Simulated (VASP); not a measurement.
A VASP calculation is set up with these files.

**POSCAR**
```
SiC
1.0
  4.3600000000   0.0000000000   0.0000000000
  0.0000000000   3.0829860000   0.0000000000
  0.0000000000   0.0000000000   3.0829860000
Si C
2 2
Cartesian
  0.0000000000   0.0000000000   0.0000000000
  2.1800000000   1.5414930000   1.5414930000
  1.0900000000   0.0000000000   1.5414930000
  3.2700000000   1.5414930000   0.0000000000
```

**INCAR**
```
! general
SYSTEM = SiC
PREC   = Accurate
ENCUT  = 520
LREAL  = .False.
LASPH  = .True.

! electronic loop
EDIFF  = 1E-6
NELM   = 100
ALGO   = Normal

! smearing
ISMEAR = 0
SIGMA  = 0.05

! functional
GGA    = PS

! ions
IBRION = 2
NSW    = 60
ISIF   = 3
EDIFFG = -0.02

! output
LWAVE  = .False.
LCHARG = .False.
```

**KPOINTS**
```
Automatic mesh
0
Gamma
  5 7 7
```

POTCAR, in this order: Si C (PBE.64 set). Program: vasp_std.

Problem. Translate this PBEsol calculation to the unnamed code.

Solution. One equivalent input (not run):
Unnamed-code input:
```yaml
crystal:
  lattice:
    - [4.3600000, 0.0000000, 0.0000000]
    - [0.0000000, 3.0829860, 0.0000000]
    - [0.0000000, 0.0000000, 3.0829860]
  atoms:
    - { symbol: Si, position: [0.0000000, 0.0000000, 0.0000000] }
    - { symbol: Si, position: [0.5000000, 0.5000000, 0.5000000] }
    - { symbol: C, position: [0.2500000, 0.0000000, 0.5000000] }
    - { symbol: C, position: [0.7500000, 0.5000000, 0.0000000] }
kpoints:
  mp_grid: { grid: [5, 7, 7] }
hamiltonian:
  xc: pbesol
  pseudopotentials: { kind: paw }
scf:
  occupations: { method: gaussian, width: 0.05 }
  max_iter: 100
relax:
  max_steps: 60
  f_tol: 0.02
  cell: {}
output: { forces: true, stress: true, eigenvalues: true }
```
Limits of the translation: each code has its own PAW files, so the cut-off isn't converted (ENCUT is set for VASP's; basis.ecutwfc is left out, and the unnamed code then takes the one that its files recommend); the unnamed code stops its SCF on the density residual and VASP on the energy change (EDIFF).

The compound is SiC in the zinc blende structure. The files give the starting cell, and the run relaxes both the cell and the atoms.
